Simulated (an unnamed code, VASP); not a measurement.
# Two plane-wave programs on SrP10

```xyz
11
Lattice="0.0000 5.0287 5.0287 5.0287 0.0000 5.0287 5.0287 5.0287 0.0000" Properties=species:S:1:pos:R:3 pbc="T T T"
Sr    5.0287    5.0287    5.0287
P     2.5144    2.5144    2.5144
P     8.8874    8.8874    8.8874
P     6.1988    6.1988    8.8874
P     6.1988    8.8874    6.1988
P     8.8874    6.1988    6.1988
P     1.1701    3.8587    3.8587
P     3.8587    3.8587    1.1701
P     3.8587    1.1701    3.8587
P     1.1701    1.1701    1.1701
P     7.5431    7.5431    7.5431
```

Alike in both runs: task relaxation of cell and atoms; functional PBE; k mesh 8 × 8 × 8; occupations gaussian, width 0.1 eV; no spin polarisation.

|  | VASP | unnamed code |
| --- | --- | --- |
| version | VASP 6.6.1 | unnamed code |
| potentials or method | VASP PAW PBE potentials, release 64 (Sr_sv, P) | scalar-relativistic, plane waves, PAW |
| plane-wave cutoff (eV) | 600 | 420 |
| valence electrons in the cell | 60 | 60 |

|  | VASP | unnamed code | unnamed code less VASP |
| --- | --- | --- | --- |
| gap on the k mesh at the Fermi level, each at its own relaxed structure (eV) | none | none | - |
| relaxed volume (Å³/atom) | 23.21 | 23.26 | +0.048 |
| relaxed cell length with the largest relative difference (Å) | 7.121 | 7.126 | +0.0050 |

A gap of «none» marks a metal or a gap that the smearing closes.

How long it took:

|  | VASP | unnamed code |
| --- | --- | --- |
| wall time | not given | 209 s |
| run on | 1 core | 1 thread |
| processor | AMD EPYC 7R43 (Zen 3) | Intel Xeon at 2.5 GHz (Skylake/Cascade Lake) |
| launch command | `mpirun -np 1 vasp_std > vasp.out` | `dft run input.yaml --threads 1 --pin off --max-ram 2560MiB --backend cpu --events-out ev --progress --plain --runs-dir out` |

Each run was timed once on a host shared with other jobs, which can slow it. The unnamed code's time covers its whole relaxation, of 4 steps. The unnamed code was a development build. These times show the scale of the cost.
